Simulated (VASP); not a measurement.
All values below come from r2SCAN meta-GGA, VASP's PBE PAW potentials (set 64) (plane waves; VASP).

The input files of a VASP run:

### POSCAR
```
MgBr2
1.0
  3.8455134791   0.0000000000   0.0000000000
 -1.9227567396   3.3303123493   0.0000000000
  0.0000000000   0.0000000000   6.4226788671
Mg Br
1 2
Cart
 -1.9227567396   3.3303123493   6.4226788671
 -0.0000019228   2.2202093430   1.4932987585
  1.9227586623   1.1101030063   4.9293801086
```

### KPOINTS_OPT
```
k-points along high-symmetry lines
6
Line-mode
Reciprocal
  0.000000   0.000000   0.000000 ! GAMMA
  0.500000   0.000000   0.000000 ! M

  0.500000   0.000000   0.000000 ! M
  0.333333   0.333333   0.000000 ! K

  0.333333   0.333333   0.000000 ! K
  0.000000   0.000000   0.000000 ! GAMMA

  0.000000   0.000000   0.000000 ! GAMMA
  0.000000   0.000000   0.500000 ! A

  0.000000   0.000000   0.500000 ! A
  0.500000   0.000000   0.500000 ! L

  0.500000   0.000000   0.500000 ! L
  0.333333   0.333333   0.500000 ! H

  0.333333   0.333333   0.500000 ! H
  0.000000   0.000000   0.500000 ! A

  0.500000   0.000000   0.500000 ! L
  0.500000   0.000000   0.000000 ! M

  0.333333   0.333333   0.500000 ! H
  0.333333   0.333333   0.000000 ! K
```

File KPOINTS:
```
Automatic mesh
0
Gamma
8 8 4
0 0 0
```

**INCAR**
```
ALGO=Normal
EDIFF=1E-7
ENCUT=400
ISIF=2
ISMEAR=-5
LASPH=.TRUE.
LCHARG=.FALSE.
LMAXMIX=4
LMIXTAU=.TRUE.
LORBIT=11
LREAL=.FALSE.
LWAVE=.FALSE.
METAGGA=R2SCAN
NEDOS=601
NELM=100
PREC=Accurate
SYSTEM=MgBr2
```

POTCAR, in this order: Mg Br (PBE.64 set). Program: vasp_std.

Output

File OUTCAR:
```
 ion  position               nearest neighbor table
   1  0.000  0.000  0.000-   2 2.68   3 2.68   2 2.68   3 2.68   3 2.68   2 2.68
   2  0.333  0.667  0.233-   1 2.68   1 2.68   1 2.68
   3  0.667  0.333  0.767-   1 2.68   1 2.68   1 2.68
  LATTYP: Found a hexagonal cell.
 ALAT       =     3.8455134791
 C/A-ratio  =     1.6701745819
 Subroutine PRICEL returns:
 Original cell was already a primitive cell.
 Subroutine GETGRP returns: Found 12 space group operations
The static configuration has the point symmetry D_3d.
The dynamic configuration has the point symmetry D_3d.
 Subroutine INISYM returns: Found 12 space group operations
 Subroutine IBZKPT returns following result:
 Found     35 irreducible k-points:

 Following reciprocal coordinates:
            Coordinates               Weight
  0.000000  0.000000  0.000000      1.000000
  0.125000  0.000000  0.000000      6.000000
  0.250000  0.000000  0.000000      6.000000
  0.375000  0.000000  0.000000      6.000000
  0.500000  0.000000  0.000000      3.000000
  0.125000  0.125000  0.000000      6.000000
  0.250000  0.125000  0.000000     12.000000
...
```

### OSZICAR
```
       N       E                     dE             d eps       ncg     rms          rms(c)
DAV:   1     0.560346765934E+02    0.56035E+02   -0.57688E+03   840   0.899E+02
DAV:   2    -0.326072957547E+02   -0.88642E+02   -0.81826E+02  1320   0.168E+02
DAV:   3    -0.388393868111E+02   -0.62321E+01   -0.62119E+01  1064   0.539E+01
DAV:   4    -0.388990005781E+02   -0.59614E-01   -0.59600E-01  1000   0.644E+00
DAV:   5    -0.388996619458E+02   -0.66137E-03   -0.66132E-03  1088   0.674E-01    0.358E+00
DAV:   6    -0.372820624964E+02    0.16176E+01   -0.91559E-01   872   0.734E+00    0.300E+00
DAV:   7    -0.351361764637E+02    0.21459E+01   -0.52251E-01   856   0.521E+00    0.126E+00
DAV:   8    -0.355530331341E+02   -0.41686E+00   -0.33324E-01  1016   0.402E+00    0.286E-01
DAV:   9    -0.356530313116E+02   -0.99998E-01   -0.18425E-01   840   0.430E+00    0.452E-01
DAV:  10    -0.358387891864E+02   -0.18576E+00   -0.15463E-01   840   0.383E+00    0.181E-01
DAV:  11    -0.358155601650E+02    0.23229E-01   -0.84018E-03  1044   0.979E-01    0.133E-01
DAV:  12    -0.358142944273E+02    0.12657E-02   -0.31404E-03   876   0.727E-01    0.149E-01
DAV:  13    -0.358077812160E+02    0.65132E-02   -0.87085E-04   980   0.384E-01    0.108E-01
DAV:  14    -0.358162219947E+02   -0.84408E-02   -0.34293E-03   872   0.650E-01    0.325E-02
DAV:  15    -0.358161135859E+02    0.10841E-03   -0.69074E-05  1048   0.977E-02    0.365E-02
DAV:  16    -0.358161091015E+02    0.44844E-05   -0.20210E-04   868   0.178E-01    0.227E-02
DAV:  17    -0.358163359449E+02   -0.22684E-03   -0.75954E-05   876   0.112E-01    0.877E-03
DAV:  18    -0.358162615134E+02    0.74431E-04   -0.77977E-06   952   0.340E-02    0.355E-03
DAV:  19    -0.358164018666E+02   -0.14035E-03   -0.11805E-05   888   0.453E-02    0.331E-03
DAV:  20    -0.358163767875E+02    0.25079E-04   -0.12251E-06   948   0.126E-02    0.257E-03
DAV:  21    -0.358163914766E+02   -0.14689E-04   -0.46321E-07   992   0.803E-03    0.849E-04
DAV:  22    -0.358163894716E+02    0.20050E-05   -0.22217E-07   640   0.510E-03    0.413E-04
DAV:  23    -0.358163893631E+02    0.10845E-06   -0.20055E-07   612   0.546E-03    0.255E-04
DAV:  24    -0.358163876055E+02    0.17576E-05   -0.30812E-08   680   0.257E-03    0.879E-05
DAV:  25    -0.358163863619E+02    0.12436E-05   -0.81931E-09   508   0.105E-03    0.108E-04
DAV:  26    -0.358163864060E+02   -0.44143E-07   -0.86105E-10   476   0.377E-04
   1 F= -.35816386E+02 E0= -.35816386E+02  d E =0.000000E+00
       N       E                     dE             ncg
       N       E                     dE             ncg
```

### OUTCAR
```
------------------------ aborting loop because EDIFF is reached ----------------------------------------
  FORCE on cell =-STRESS in cart. coord.  units (eV):
  Direction    XX          YY          ZZ          XY          YZ          ZX
  --------------------------------------------------------------------------------------
  Total       -0.0139110     -0.0139110      0.0513168      0.0000000      0.0000000     -0.0000000
  in kB       -0.2709647     -0.2709647      0.9995737      0.0000000      0.0000000     -0.0000000
  external PRESSURE =       0.1525481 kB  Pullay stress =       0.0000000 kB
  volume of cell :       82.25
      direct lattice vectors                 reciprocal lattice vectors
     3.845513479  0.000000000  0.000000000     0.260043296  0.150136068  0.000000000
    -1.922756740  3.330312349  0.000000000     0.000000000  0.300272135  0.000000000
     0.000000000  0.000000000  6.422678867     0.000000000  0.000000000  0.155698272
 POSITION                                       TOTAL-FORCE (eV/Angst)
 -----------------------------------------------------------------------------------
      0.00000      0.00000      0.00000        -0.000000      0.000000      0.000000
     -0.00000      2.22021      1.49330         0.000000     -0.000000     -0.008222
      1.92276      1.11010      4.92938        -0.000000      0.000000      0.008222
 -----------------------------------------------------------------------------------
    total drift:                                0.000000     -0.000000      0.000000
  FREE ENERGIE OF THE ION-ELECTRON SYSTEM (eV)
  ---------------------------------------------------
  free  energy   TOTEN  =       -35.8163864060 eV

  energy  without entropy=      -35.8163864060  energy(sigma->0) =      -35.81638641

 total charge

# of ion       s       p       d       tot
------------------------------------------
    1        0.120   0.114   0.033   0.268
    2        1.602   3.338   0.011   4.952
    3        1.602   3.338   0.011   4.952
--------------------------------------------------
tot          3.324   6.791   0.056  10.171
```
(Selected blocks of OUTCAR.)

The structure comes from a computed database's MgBr2 entry (P-3m1); how it stands against other phases isn't given here. It was relaxed first.
